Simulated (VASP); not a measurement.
```
Nb
1.0
   -1.63324     1.63324     1.63324
    1.63324    -1.63324     1.63324
    1.63324     1.63324    -1.63324
Nb
1
Direct
  0.00000   0.00000   0.00000
```

Level of theory: PBEsol GGA, VASP's PBE PAW potentials (set 64) (plane waves; VASP). Numerical set-up: 480 eV cut-off, 18×18×18 Γ-centred mesh, first-order Methfessel-Paxton smearing of 0.10 eV, potentials Nb_sv.

Stress in GPa, positive for a compressed cell; the cube axes lie along x, y and z, and the ions stay on their sites.

```json
[
 {"strain": "none", "σxx": "0.46", "σyy": "0.46", "σzz": "0.46"},
 {"strain": "εxx = +0.5 %, εyy = +0.5 %", "σxx": "-1.57", "σyy": "-1.57", "σzz": "-0.86"},
 {"strain": "εxx = -0.5 %, εyy = -0.5 %", "σxx": "2.56", "σyy": "2.56", "σzz": "1.87"},
 {"strain": "εxx = +1.0 %, εyy = +1.0 %", "σxx": "-3.47", "σyy": "-3.47", "σzz": "-2.17"},
 {"strain": "εxx = -1.0 %, εyy = -1.0 %", "σxx": "4.70", "σyy": "4.70", "σzz": "3.39"},
 {"strain": "εxx = +1.5 %, εyy = +1.5 %", "σxx": "-5.22", "σyy": "-5.22", "σzz": "-3.48"},
 {"strain": "εxx = -1.5 %, εyy = -1.5 %", "σxx": "6.92", "σyy": "6.92", "σzz": "5.00"},
 {"strain": "εxx = +2.0 %, εyy = +2.0 %", "σxx": "-6.89", "σyy": "-6.89", "σzz": "-4.79"},
 {"strain": "εxx = -2.0 %, εyy = -2.0 %", "σxx": "9.27", "σyy": "9.27", "σzz": "6.60"}
]
```

### Question
Fit C11 and C12 to these rows, and predict the stress for εxx = -3.0 %, εyy = -3.0 %.

### Answer
Least squares on Δσ_i = −C11 ε_i − C12 (ε_j + ε_k) over all components shown gives C11 = 264 GPa and C12 = 141 GPa, and so σxx, σyy, σzz = 12.61, 12.61, 8.95 GPa. The run gave 14.51, 14.51, 9.77 GPa; the difference holds the non-linear terms and numerical noise.

Left out are shears, moved atoms, failed runs and, from the fit, strains over 2.5 %.

The compound is Nb in the bcc structure.
